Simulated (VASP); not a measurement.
# From one sheet to two: 1T-CdI2 monolayer, part 2 of 6

What are the lattice, gap and band positions of 1T-CdI2 monolayer, and what does a second sheet change?

VASP 6.6.1, plane waves and PAW; the level of theory is named at each step.

So far. Step 2 (Relaxing the monolayer): The run ended after 8 ionic steps, 0.059 eV below its first step, once forces and stress met EDIFFG = -0.015.

**3. A second relaxation**

Level of this step: optB86b-vdW; plane waves and PAW (Cd, I) (VASP).

The plane waves were chosen for the start cell, so the relaxation is repeated from its end.

INCAR reads:

```
SYSTEM = CdI2
PREC = Normal
ENCUT = 360
EDIFF = 1E-06
NELM = 120
ISMEAR = 0
SIGMA = 0.03
LREAL = .FALSE.
ALGO = Normal
GGA = MK
AGGAC = 0
LUSE_VDW = .TRUE.
PARAM1 = 0.1234
PARAM2 = 1
LASPH = .TRUE.
NBANDS = 19
LORBIT = 11
LWAVE = .FALSE.
LCHARG = .FALSE.
KPAR = 4
IBRION = 2
NSW = 30
ISIF = 3
EDIFFG = -0.015
POTIM = 0.4
IDIPOL = 3
LDIPOL = .TRUE.
DIPOL = 0.5 0.5 0.5
LATTICE_CONSTRAINTS = .TRUE. .TRUE. .FALSE.
```

POSCAR reads:

```
CdI2
1.0
    4.2308359872      0.0000000000      0.0000000000
   -2.1154179936      3.6640114442      0.0000000000
    0.0000000000      0.0000000000     22.0000000000
Cd I
1 2
Direct
    0.0000000000      0.0000000000      0.5000000000
    0.3333333333      0.6666666667      0.4207051214
    0.6666666667      0.3333333333      0.5792948786
```

KPOINTS reads:

```
Automatic mesh
0
Gamma
9 9 1
0 0 0
```

Potentials, in the order of the species: Cd and I (PBE family, release 64).

Started as:

```console
$ mpirun -np 4 vasp_std
```

The program printed:

```text
[banner, memory and clock lines left out]
running    4 mpi-ranks, on    1 nodes
 distrk:  each k-point on    1 cores,    4 groups
 distr:  one band on    1 cores,    1 groups

 POSCAR found type information on POSCAR CdI
 POSCAR found :  2 types and       3 ions
 [... a notice as in an earlier step ...]

 [... a notice as in an earlier step ...]

 LDA part: xc-table for (Slater+PW92), standard interpolation
 POSCAR, INCAR and KPOINTS ok, starting setup
 FFT: planning ... GRIDC
 FFT: planning ... GRID_SOFT
 FFT: planning ... GRID
 WAVECAR not read
 entering main loop
       N       E                     dE             d eps       ncg     rms          rms(c)
DAV:   1     0.190035011510E+03    0.19004E+03   -0.73191E+03   456   0.744E+02
DAV:   2     0.190157641154E+02   -0.17102E+03   -0.16633E+03   618   0.185E+02
DAV:   3     0.176602861069E+01   -0.17250E+02   -0.17199E+02   513   0.730E+01
DAV:   4     0.131964503369E+01   -0.44638E+00   -0.44624E+00   643   0.118E+01
DAV:   5     0.131492642713E+01   -0.47186E-02   -0.47185E-02   589   0.120E+00    0.597E+00
DAV:   6     0.163910805216E+01    0.32418E+00   -0.68811E-01   522   0.793E+00    0.512E+00
DAV:   7     0.166011557520E+01    0.21008E-01   -0.28619E-01   591   0.316E+00    0.155E+00
DAV:   8     0.166244757097E+01    0.23320E-02   -0.42127E-02   539   0.209E+00    0.463E-01
DAV:   9     0.166232599379E+01   -0.12158E-03   -0.30629E-03   541   0.493E-01    0.159E-01
DAV:  10     0.166197843276E+01   -0.34756E-03   -0.34430E-04   524   0.147E-01    0.498E-02
DAV:  11     0.166161077989E+01   -0.36765E-03   -0.99461E-05   564   0.487E-02    0.142E-02
DAV:  12     0.166137071114E+01   -0.24007E-03   -0.48203E-05   581   0.292E-02    0.804E-03
DAV:  13     0.166128938219E+01   -0.81329E-04   -0.59217E-06   530   0.106E-02    0.531E-03
DAV:  14     0.166087961723E+01   -0.40976E-03   -0.23867E-04   546   0.431E-02    0.624E-03
DAV:  15     0.166085409260E+01   -0.25525E-04   -0.47243E-06   534   0.693E-03    0.365E-03
DAV:  16     0.166080454848E+01   -0.49544E-04   -0.11600E-05   475   0.124E-02    0.130E-03
DAV:  17     0.166078139608E+01   -0.23152E-04   -0.40196E-06   524   0.109E-02    0.827E-04
DAV:  18     0.166077253987E+01   -0.88562E-05   -0.11074E-06   460   0.460E-03    0.566E-04
DAV:  19     0.166076754747E+01   -0.49924E-05   -0.59992E-07   462   0.261E-03    0.263E-04
DAV:  20     0.166076682357E+01   -0.72389E-06   -0.25258E-08   497   0.978E-04
   1 F= 0.16607668E+01 E0= 0.16607668E+01  d E =0.166077E+01
 curvature:   0.00 expect dE= 0.000E+00 dE for cont linesearch  0.000E+00
 trial: gam= 0.00000 g(F)=  0.244E-05 g(S)=  0.267E-04 ort = 0.000E+00 (trialstep = 0.100E+01)
 search vector abs. value=  0.291E-04
 reached required accuracy - stopping structural energy minimisation
```

The job ended after 50 s (4 MPI ranks of Intel Xeon 6975P-C (Granite Rapids), shared host; peak memory 1.9 GiB; 3.1 min of CPU time).

From OUTCAR (step 3):

```text
  LATTYP: Found a hexagonal cell.
 ALAT       =     4.2308359872
 C/A-ratio  =     5.1999179516

The static configuration has the point symmetry D_3d.

 Found     12 irreducible k-points:

   ENCUT  =  360.0 eV  26.46 Ry    5.14 a.u.   6.55  6.55 34.04*2*pi/ulx,y,z

   NELECT =      26.0000    total number of electrons

 dipolmoment           0.000000      0.000000      0.000000 electrons x Angstroem

 E-fermi :  -3.6366

 k-point     1 :       0.0000    0.0000    0.0000
  band No.  band energies     occupation
    ...
      9      -4.7205      2.00000
     10      -4.0498      2.00000
     11      -4.0498      2.00000
     12      -3.7767      2.00000
     13      -3.7767      2.00000
     14      -0.9977      0.00000
     15       0.7692      0.00000
     16       1.6402      0.00000
     17       1.6803      0.00000
     18       2.4423      0.00000
    ...

 k-point     2 :       0.1111   -0.0000    0.0000
  band No.  band energies     occupation
    ...
      9      -4.6878      2.00000
     10      -4.5374      2.00000
     11      -4.2164      2.00000
     12      -4.1421      2.00000
     13      -3.7799      2.00000
     14      -0.6722      0.00000
     15       1.2091      0.00000
     16       1.6281      0.00000
     17       1.7514      0.00000
     18       2.2909      0.00000
    ...

Total vdW correction in eV:      5.8318629

  Total        0.0322118      0.0322118     -0.1237829      0.0000000     -0.0000000      0.0000000
  in kB        0.1513281      0.1513281     -0.5815211      0.0000000     -0.0000000      0.0000000
  external PRESSURE =      -0.0929550 kB  Pullay stress =       0.0000000 kB

  energy-cutoff  :      360.00
  volume of cell :      341.04
      direct lattice vectors                 reciprocal lattice vectors
     4.230835987  0.000000000  0.000000000     0.236359907  0.136462456  0.000000000
    -2.115417994  3.664011444  0.000000000     0.000000000  0.272924912  0.000000000
     0.000000000  0.000000000 22.000000000     0.000000000  0.000000000  0.045454545

 POSITION                                       TOTAL-FORCE (eV/Angst)
 -----------------------------------------------------------------------------------
      0.00000      0.00000     11.00000         0.000000      0.000000      0.000000
     -0.00000      2.44267      9.25551        -0.000000      0.000000     -0.005618
      2.11542      1.22134     12.74449         0.000000      0.000000      0.005618
 -----------------------------------------------------------------------------------
    total drift:                               -0.000000     -0.000000      0.000000

  FREE ENERGIE OF THE ION-ELECTRON SYSTEM (eV)
  ---------------------------------------------------
  free  energy   TOTEN  =         1.6607668236 eV

  energy  without entropy=        1.6607668236  energy(sigma->0) =        1.66076682

Total vdW correction in eV:      5.8318621

 vacuum level on the upper side and lower side of the slab         2.087         2.087

 total charge
# of ion       s       p       d       tot
------------------------------------------
    1        0.390   0.239   9.564  10.193
    2        1.517   2.765   0.013   4.295
    3        1.517   2.765   0.013   4.295
--------------------------------------------------
tot          3.424   5.769   9.590  18.783

[... 4 parts as in an earlier step ...]

[... 7 further parts left out ...]
```

CONTCAR:

```
CdI2
   1.00000000000000
     4.2308359871999999    0.0000000000000000    0.0000000000000000
    -2.1154179935999999    3.6640114441999998    0.0000000000000000
     0.0000000000000000    0.0000000000000000   22.0000000000000000
  Cd              I
     1     2
Direct
     0.0000000000000000    0.0000000000000000    0.5000000000000000
     0.3333333332999970    0.6666666667000030    0.4207051213999975
     0.6666666667000030    0.3333333332999970    0.5792948786000025
```

Little changed from the start: no atom moved by 0.005 Å and no cell edge by 0.1 %.

Numbers from this step:

```
electronic steps    : 20
free energy (TOTEN) : 1.661 eV
Fermi energy        : -3.637 eV
```

The start already met the threshold, so nothing moved.

(Continued in part 3 of 6.)

[Lines on the potential files, build, host, timing and source positions are cut from VASP's logs without a mark.]

[Logs are printed without paths, hosts, clocks, repeated set-up lines and the standing remarks that a program may print on its own settings, such as how far it seeks lower states.]

[Hosts, paths, dates, database ids (printed as entryN), source tags and the programs' standing remarks are cut or masked in the printed files.]

[Runs that stopped without an error message from VASP are left out.]

[In band tables of VASP the shares of atoms and orbitals are scaled to a sum of 1 inside the atoms' spheres.]
